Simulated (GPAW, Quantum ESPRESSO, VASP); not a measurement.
# Code comparison for GaN (F-43m, 2 atoms in the cell)

Self-consistent single point, at a second geometry (lattice scaled by 0.98). First geometry:

```yaml
crystal:
  lattice:
    - [-2.26000, 0.00000, 2.26000]
    - [0.00000, 2.26000, 2.26000]
    - [-2.26000, 2.26000, 0.00000]
  atoms:
    - { symbol: Ga, position: [0.00000, 0.00000, 0.00000] }
    - { symbol: N, position: [0.25000, 0.25000, 0.25000] }
```

Shared settings, as Quantum ESPRESSO writes them: occupations = smearing; smearing = fermi-dirac; degauss = 0.000734986 Ry; K_POINTS = automatic 13 13 13 0 0 0. Potentials and cutoffs stand in the table.

```tsv
code	model	ΔF from the first geometry (meV/atom)	gap on the mesh (eV)	cutoff
Quantum ESPRESSO	PBE, PseudoDojo standard norm-conserving (PBE) pseudopotentials	41.2	2.099	85 Ry
VASP	PBE, VASP's PBE PAW potentials (set 64)	–	2.055	400 eV
GPAW	PBE, GPAW PAW datasets PBE (gpaw-data 1.0.1)	79.3	2.187	950 eV
```

A dash marks a value that a program does not give, or that is left out as unsure.

Gaps are read on the mesh. The potentials differ in valence: the GPAW run keeps the Ga 3d electrons in the frozen core (8 valence electrons in the cell), while Quantum ESPRESSO and VASP treat them as valence (18). The GPAW row is thus not a like-for-like test of the programs, least of all for ΔF under compression.

The spread over the programs that give each value: ΔF from the first geometry within 38.1 meV/atom; gap on the mesh within 0.132 eV.

The starting cell has typed, rounded lattice constants, without a prior relaxation at this level. For this run, on top of that: lattice scaled by 0.98.

Left out of this page: unnamed code, ABINIT, CP2K, Elk and SIESTA (not drawn, or without a comparable value); FLEUR (with a known weakness of the program).
